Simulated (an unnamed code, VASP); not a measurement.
**GaP (GaP(110)): VASP beside the unnamed code**

One calculation is typed for both programs; each brings its own data sets and cutoff. How far apart do they land? The structure shown is the end of the VASP relaxation below.

Program: the unnamed code. Level of theory: plane waves, with VASP 6.6.1 beside it; single point at PBE and band structure at PBE. Results are calculated unless marked as measured.

### Step 1. Set-up

The cell holds 18 atoms: 9 Ga and 9 P. Its edges and angles: a = 3.913 Å, b = 5.534 Å, c = 31.652 Å, α = 90.0°, β = 90.0°, γ = 90.0°. It derives from GaP. As first built, before any earlier steps moved the atoms: 9 layers, cut at this functional's lattice. Vacuum lies along c.

### Step 2. VASP: relaxation, PBE

This run makes the geometry at which the two programs are then compared.

Lines of VASP's logs that name or quote its potential files are left out.

Contents of INCAR:

```
SYSTEM = GaP
PREC = Normal
ENCUT = 320
EDIFF = 1E-05
NELM = 120
ISMEAR = 0
SIGMA = 0.03
LREAL = Auto
ALGO = Fast
GGA = PE
NBANDS = 54
LORBIT = 11
LWAVE = .FALSE.
LCHARG = .FALSE.
KPAR = 2
NCORE = 2
IBRION = 2
NSW = 60
ISIF = 2
EDIFFG = -0.03
POTIM = 0.4
MAXMIX = 40
IDIPOL = 3
LDIPOL = .TRUE.
DIPOL = 0.5 0.5 0.5
```

Contents of POSCAR:

```
GaP
1.0
    3.9130634821      0.0000000000      0.0000000000
    0.0000000000      5.5339074468      0.0000000000
    0.0000000000      0.0000000000     31.6522539284
Ga P
9 9
Direct
    0.0000000000      0.0000000000      0.2527466100
    0.5000000000      0.5000000000      0.3145599600
    0.0000000000      0.0000000000      0.3763733100
    0.5000000000      0.5000000000      0.4381866500
    0.0000000000      0.0000000000      0.5000000000
    0.5000000000      0.5000000000      0.5618133500
    0.0000000000      0.0000000000      0.6236266900
    0.5000000000      0.5000000000      0.6854400400
    0.0000000000      0.0000000000      0.7472533900
    0.0000000000      0.7500000000      0.3145599600
    0.5000000000      0.2500000000      0.2527466100
    0.0000000000      0.7500000000      0.4381866500
    0.5000000000      0.2500000000      0.3763733100
    0.0000000000      0.7500000000      0.5618133500
    0.5000000000      0.2500000000      0.5000000000
    0.0000000000      0.7500000000      0.6854400400
    0.5000000000      0.2500000000      0.6236266900
    0.5000000000      0.2500000000      0.7472533900
```

Contents of KPOINTS:

```
Automatic mesh
0
Gamma
6 5 1
0 0 0
```

Potentials, in the order of the species: Ga and P (PBE family, release 64).

The run is started by

```
$ mpirun -np 4 vasp_std
```

Numbers of over 12 decimals in the logs are rounded to 6 here.

Output:

```text
[banner, memory and clock lines left out]
running    4 mpi-ranks, on    1 nodes
 distrk:  each k-point on    2 cores,    2 groups
 distr:  one band on    2 cores,    1 groups

 POSCAR found type information on POSCAR GaP
 POSCAR found :  2 types and      18 ions
 LDA part: xc-table for (Slater+PW92), standard interpolation
 POSCAR, INCAR and KPOINTS ok, starting setup
 FFT: planning ... GRIDC
 FFT: planning ... GRID_SOFT
 FFT: planning ... GRID
 WAVECAR not read
 entering main loop
       N       E                     dE             d eps       ncg     rms          rms(c)
DAV:   1     0.295853691976E+03    0.29585E+03   -0.19140E+04  1296   0.697E+02
DAV:   2    -0.454767159742E+02   -0.34133E+03   -0.32730E+03  1694   0.156E+02
DAV:   3    -0.803985521000E+02   -0.34922E+02   -0.34434E+02  1560   0.512E+01
DAV:   4    -0.818374264105E+02   -0.14389E+01   -0.14336E+01  1840   0.117E+01
DAV:   5    -0.818818664925E+02   -0.44440E-01   -0.44402E-01  1768   0.194E+00    0.144E+01
RMM:   6    -0.789372236471E+02    0.29446E+01   -0.40134E+00  1296   0.439E+00    0.851E+00
RMM:   7    -0.786510337713E+02    0.28619E+00   -0.45620E+00  1296   0.463E+00    0.264E+00
RMM:   8    -0.785517776580E+02    0.99256E-01   -0.82787E-01  1297   0.239E+00    0.674E-01
RMM:   9    -0.785250011023E+02    0.26777E-01   -0.71155E-02  1331   0.840E-01    0.281E-01
RMM:  10    -0.785282951390E+02   -0.32940E-02   -0.25799E-02  1510   0.406E-01    0.226E-01
RMM:  11    -0.785277753738E+02    0.51977E-03   -0.54318E-03  1299   0.202E-01    0.758E-02
RMM:  12    -0.785283553520E+02   -0.57998E-03   -0.16637E-03  1391   0.116E-01    0.536E-02
RMM:  13    -0.785286040714E+02   -0.24872E-03   -0.43588E-04  1457   0.544E-02    0.326E-02
RMM:  14    -0.785288694107E+02   -0.26534E-03   -0.23955E-04  1266   0.342E-02    0.178E-02
RMM:  15    -0.785289247066E+02   -0.55296E-04   -0.45673E-05   994   0.162E-02    0.109E-02
RMM:  16    -0.785290388576E+02   -0.11415E-03   -0.29489E-05   948   0.128E-02    0.121E-02
RMM:  17    -0.785290928558E+02   -0.53998E-04   -0.26142E-05   929   0.103E-02    0.754E-03
RMM:  18    -0.785291061405E+02   -0.13285E-04   -0.88960E-06   896   0.590E-03    0.373E-03
RMM:  19    -0.785291386010E+02   -0.32461E-04   -0.59333E-06   839   0.507E-03    0.720E-03
RMM:  20    -0.785291560388E+02   -0.17438E-04   -0.24948E-06   712   0.368E-03    0.191E-03
RMM:  21    -0.785291760303E+02   -0.19991E-04   -0.14152E-06   629   0.305E-03    0.242E-03
RMM:  22    -0.785291833745E+02   -0.73442E-05   -0.32450E-07   465   0.207E-03
   1 F= -.78529183E+02 E0= -.78529183E+02  d E =-.785292E+02
[... from here on, the cycles between the ionic steps are left out ...]
   2 F= -.78968443E+02 E0= -.78968443E+02  d E =-.439260E+00
  13 F= -.79918646E+02 E0= -.79918646E+02  d E =-.369818E-02
  14 F= -.79918661E+02 E0= -.79918661E+02  d E =-.371373E-02
  15 F= -.79920713E+02 E0= -.79920713E+02  d E =-.205180E-02
  16 F= -.79921728E+02 E0= -.79921728E+02  d E =-.306645E-02
  17 F= -.79922419E+02 E0= -.79922419E+02  d E =-.375754E-02
  18 F= -.79923368E+02 E0= -.79923368E+02  d E =-.949347E-03
  19 F= -.79925397E+02 E0= -.79925397E+02  d E =-.297824E-02
  20 F= -.79926127E+02 E0= -.79926127E+02  d E =-.370815E-02
  21 F= -.79926527E+02 E0= -.79926527E+02  d E =-.410829E-02
  22 F= -.79926556E+02 E0= -.79926556E+02  d E =-.413752E-02
  23 F= -.79926564E+02 E0= -.79926564E+02  d E =-.414476E-02
  24 F= -.79927145E+02 E0= -.79927145E+02  d E =-.581344E-03
 trial-energy change:   -0.000581  1 .order   -0.000612   -0.000901   -0.000323
 step:   1.5752(harm=  1.5752)  dis= 0.00367  next Energy=   -79.927266 (dE=-0.702E-03)
 bond charge predicted
       N       E                     dE             d eps       ncg     rms          rms(c)
DAV:   1    -0.799272296473E+02   -0.91990E-04   -0.57065E-03  1496   0.220E-01    0.368E-02
RMM:   2    -0.799272574166E+02   -0.27769E-04   -0.34463E-04  1296   0.656E-02    0.113E-02
RMM:   3    -0.799272641683E+02   -0.67517E-05   -0.58840E-05  1225   0.288E-02
  25 F= -.79927264E+02 E0= -.79927264E+02  d E =-.700447E-03
 curvature:  -1.18 expect dE=-0.778E-04 dE for cont linesearch -0.210E-05
 trial: gam= 0.00093 g(F)=  0.657E-04 g(S)=  0.000E+00 ort = 0.487E-04 (trialstep = 0.112E+01)
 search vector abs. value=  0.658E-04
 reached required accuracy - stopping structural energy minimisation
```

OUTCAR, selected parts (step 2):

```text
ion  position               nearest neighbor table
   1  0.000  0.000  0.253-  11 2.40  11 2.40  10 2.40
   2  0.500  0.500  0.315-  10 2.40  10 2.40  11 2.40  13 2.40
   3  0.000  0.000  0.376-  12 2.40  13 2.40  13 2.40  10 2.40
   4  0.500  0.500  0.438-  13 2.40  12 2.40  12 2.40  15 2.40
   5  0.000  0.000  0.500-  15 2.40  15 2.40  12 2.40  14 2.40
   6  0.500  0.500  0.562-  17 2.40  14 2.40  14 2.40  15 2.40
   7  0.000  0.000  0.624-  14 2.40  17 2.40  17 2.40  16 2.40
   8  0.500  0.500  0.685-  16 2.40  16 2.40  18 2.40  17 2.40
   9  0.000  0.000  0.747-  18 2.40  18 2.40  16 2.40
  10  0.000  0.750  0.315-   2 2.40   2 2.40   1 2.40   3 2.40
  11  0.500  0.250  0.253-   1 2.40   1 2.40   2 2.40
  12  0.000  0.750  0.438-   3 2.40   4 2.40   4 2.40   5 2.40
  13  0.500  0.250  0.376-   4 2.40   3 2.40   3 2.40   2 2.40
  14  0.000  0.750  0.562-   7 2.40   6 2.40   6 2.40   5 2.40
  15  0.500  0.250  0.500-   5 2.40   5 2.40   6 2.40   4 2.40
  16  0.000  0.750  0.685-   8 2.40   8 2.40   9 2.40   7 2.40
  17  0.500  0.250  0.624-   6 2.40   7 2.40   7 2.40   8 2.40
  18  0.500  0.250  0.747-   9 2.40   9 2.40   8 2.40

  LATTYP: Found a simple orthorhombic cell.
 ALAT       =     3.9130634821
 B/A-ratio  =     1.4142135624
 C/A-ratio  =     8.0888679862

 Subroutine GETGRP returns: Found  4 space group operations
 (whereof  4 operations were pure point group operations)

The static configuration has the point symmetry C_2v.

 Found     12 irreducible k-points:

   k-points           NKPTS =     12   k-points in BZ     NKDIM =     12   number of bands    NBANDS=     54

   dimension x,y,z NGX =    18 NGY =   24 NGZ =  140
   dimension x,y,z NGXF=    36 NGYF=   48 NGZF=  280

   ENCUT  =  320.0 eV  23.52 Ry    4.85 a.u.   5.71  8.07 46.17*2*pi/ulx,y,z

   NELECT =      72.0000    total number of electrons

 k-points in reciprocal lattice and weights: Automatic mesh
   0.00000000  0.00000000  0.00000000       0.033
   0.16666667  0.00000000  0.00000000       0.067
   0.33333333  0.00000000  0.00000000       0.067
   0.50000000  0.00000000  0.00000000       0.033
   0.00000000  0.20000000  0.00000000       0.067
   0.16666667  0.20000000  0.00000000       0.133
   0.33333333  0.20000000  0.00000000       0.133
   0.50000000  0.20000000  0.00000000       0.067
   0.00000000  0.40000000  0.00000000       0.067
   0.16666667  0.40000000  0.00000000       0.133
   0.33333333  0.40000000  0.00000000       0.133
   0.50000000  0.40000000  0.00000000       0.067

 dipolmoment           0.000000      0.000000     -0.000000 electrons x Angstroem

 average (electrostatic) potential at core
       1 -17.9908       2 -17.7390       3 -17.7697       4 -17.7539       5 -17.7552
       6 -17.7539       7 -17.7697       8 -17.7390       9 -17.9908      10 -88.7455
      11 -88.3158      12 -88.7111      13 -88.6782      14 -88.7111      15 -88.6987
      16 -88.7455      17 -88.6782      18 -88.3158

 E-fermi :  -0.5724

 k-point     1 :       0.0000    0.0000    0.0000
  band No.  band energies     occupation
    ...
     32      -1.0428      2.00000
     33      -0.9785      2.00000
     34      -0.8980      2.00000
     35      -0.8342      2.00000
     36      -0.7380      2.00000
     37       0.8764      0.00000
     38       1.0768      0.00000
     39       1.1688      0.00000
     40       1.3939      0.00000
     41       1.4198      0.00000
    ...

 k-point     2 :       0.1667    0.0000    0.0000
  band No.  band energies     occupation
    ...
     32      -1.8826      2.00000
     33      -1.6128      2.00000
     34      -1.5306      2.00000
     35      -1.2713      2.00000
     36      -1.0600      2.00000
     37       1.3444      0.00000
     38       1.6293      0.00000
     39       1.7897      0.00000
     40       2.0708      0.00000
     41       2.2469      0.00000
    ...

 k-point     3 :       0.3333    0.0000    0.0000
  band No.  band energies     occupation
    ...
     32      -2.4190      2.00000
     33      -2.2551      2.00000
     34      -1.9323      2.00000
     35      -1.6021      2.00000
     36      -1.3260      2.00000
     37       0.8274      0.00000
     38       0.9767      0.00000
     39       1.3417      0.00000
     40       1.6279      0.00000
     41       1.8180      0.00000
    ...

  Total       -2.2818935     -0.9549925     -0.4731350      0.0000000      0.0000000      0.0000000
  in kB       -5.3339940     -2.2323235     -1.1059671      0.0000000      0.0000000      0.0000000
  external PRESSURE =      -2.8907615 kB  Pullay stress =       0.0000000 kB

  energy-cutoff  :      320.00
  volume of cell :      685.41
      direct lattice vectors                 reciprocal lattice vectors
     3.913063482  0.000000000  0.000000000     0.255554249  0.000000000  0.000000000
     0.000000000  5.533907447  0.000000000     0.000000000  0.180704143  0.000000000
     0.000000000  0.000000000 31.652253928     0.000000000  0.000000000  0.031593327

 POSITION                                       TOTAL-FORCE (eV/Angst)
 -----------------------------------------------------------------------------------
      0.00000      0.33316      8.41729        -0.000000      0.001616      0.000805
      1.95653      2.69093      9.86485        -0.000000      0.007814      0.003292
      0.00000      5.47900     11.92812        -0.000000     -0.003700      0.000149
      1.95653      2.70162     13.85566        -0.000000     -0.002462     -0.003705
      0.00000      5.47749     15.82613        -0.000000      0.004287      0.000000
      1.95653      2.70162     17.79659         0.000000     -0.002462      0.003705
      0.00000      5.47900     19.72414        -0.000000     -0.003700     -0.000149
      1.95653      2.69093     21.78740        -0.000000      0.007814     -0.003292
      0.00000      0.33316     23.23497        -0.000000      0.001616     -0.000805
      0.00000      4.08105      9.96158         0.000000     -0.008371     -0.001955
      1.95653      1.48031      7.78156         0.000000      0.001018      0.011267
      3.91306      4.08833     13.87283         0.000000     -0.001424      0.016222
      1.95653      1.33740     11.88145        -0.000000     -0.006108      0.007004
      3.91306      4.08833     17.77943         0.000000     -0.001424     -0.016222
      1.95653      1.32755     15.82613        -0.000000      0.018949      0.000000
      0.00000      4.08105     21.69067        -0.000000     -0.008371      0.001955
      1.95653      1.33740     19.77080        -0.000000     -0.006108     -0.007004
      1.95653      1.48031     23.87069        -0.000000      0.001018     -0.011267
 -----------------------------------------------------------------------------------
    total drift:                               -0.000000     -0.020124      0.000004

  FREE ENERGIE OF THE ION-ELECTRON SYSTEM (eV)
  ---------------------------------------------------
  free  energy   TOTEN  =       -79.9272641683 eV

  energy  without entropy=      -79.9272641683  energy(sigma->0) =      -79.92726417

 reached required accuracy - stopping structural energy minimisation

 vacuum level on the upper side and lower side of the slab         4.314         4.314

 total charge
# of ion       s       p       d       tot
------------------------------------------
    1        1.135   1.051   0.123   2.309
    2        1.062   1.185   0.153   2.400
    3        1.066   1.205   0.152   2.422
    4        1.065   1.205   0.152   2.423
    5        1.066   1.211   0.154   2.430
    6        1.065   1.205   0.152   2.423
    7        1.066   1.205   0.152   2.422
    8        1.062   1.185   0.153   2.400
    9        1.135   1.051   0.123   2.309
   10        1.030   1.498   0.000   2.528
   11        1.073   1.415   0.000   2.488
   12        1.026   1.502   0.000   2.528
   13        1.028   1.494   0.000   2.522
   14        1.026   1.502   0.000   2.528
   15        1.026   1.500   0.000   2.527
   16        1.030   1.498   0.000   2.528
   17        1.028   1.494   0.000   2.522
   18        1.073   1.415   0.000   2.488
--------------------------------------------------
tot         19.062  23.820   1.314  44.196

[... 3 further parts left out ...]
```

The data set Ga keeps the semicore shell frozen, which is cheaper and a little less accurate. The run keeps the 4 symmetry operations of its start, so it cannot find a distortion of lower symmetry.

(Part 1 of 3 ends here.)

[Lines on the potential files, build, host, timing and source positions are cut from VASP's logs without a mark.]

[Logs are printed without paths, hosts, clocks, repeated set-up lines and the standing remarks that a program may print on its own settings, such as how far it seeks lower states.]

[Hosts, paths, dates, database ids (printed as entryN), source tags and the programs' standing remarks are cut or masked in the printed files.]
